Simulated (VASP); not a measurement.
Calculation: PBE GGA with spin-orbit coupling, VASP's PBE PAW potentials (set 64) (plane waves; VASP).

A VASP calculation is set up with these files.

**KPOINTS**
```
Automatic
0
G
  7 7 7
0 0 0
```

### POSCAR
```
Ga2Pt
1
    0.0000000000     2.9679200000     2.9679200000
    2.9679200000     0.0000000000     2.9679200000
    2.9679200000     2.9679200000     0.0000000000
Ga Pt
2 1
Direct
  0.7500000000   0.7500000000   0.7500000000
  0.2500000000   0.2500000000   0.2500000000
  0.0000000000   0.0000000000   0.0000000000
```

INCAR:
```
SYSTEM = Ga2Pt
PREC = Accurate
ENCUT = 400
EDIFF = 1E-6
NELM = 100
ALGO = Normal
LREAL = .FALSE.
LASPH = .TRUE.
ISMEAR = 1
SIGMA = 0.1
GGA = PE
LMAXMIX = 6
LWAVE = .FALSE.
LCHARG = .FALSE.
ISIF = 2
LSORBIT = .TRUE.
MAGMOM = 0 0 0 0 0 0 0 0 0
GGA_COMPAT = .FALSE.
```

POTCAR, in this order: Ga_d Pt (PBE.64 set). Program: vasp_ncl.

Q: Predict the energy per atom (σ→0), pressure.

A: 
| Property | Result |
|---|---|
| energy per atom (σ→0) | -4.646 eV/atom |
| pressure | 4.12 GPa |

File OSZICAR:
```
...
DAV:   8    -0.139390722135E+02    0.17936E-01   -0.24929E-02  2252   0.129E+00    0.112E+00
DAV:   9    -0.139376545560E+02    0.14177E-02   -0.53144E-03  2024   0.736E-01    0.186E-01
DAV:  10    -0.139378752016E+02   -0.22065E-03   -0.82201E-04  2208   0.369E-01    0.837E-02
DAV:  11    -0.139379642353E+02   -0.89034E-04   -0.22826E-04  2164   0.120E-01    0.202E-02
DAV:  12    -0.139379746287E+02   -0.10393E-04   -0.17974E-05  1776   0.356E-02    0.102E-02
DAV:  13    -0.139379781874E+02   -0.35587E-05   -0.60199E-06  1680   0.158E-02    0.608E-03
DAV:  14    -0.139379782891E+02   -0.10173E-06   -0.20513E-06  1612   0.127E-02
   1 F= -.13937978E+02 E0= -.13937210E+02  d E =-.230565E-02  mag=     0.0000     0.0000     0.0000
```

The structure comes from a computed database's Ga2Pt entry (Fm-3m); how it stands against other phases isn't given here. The cell was not relaxed at this level.
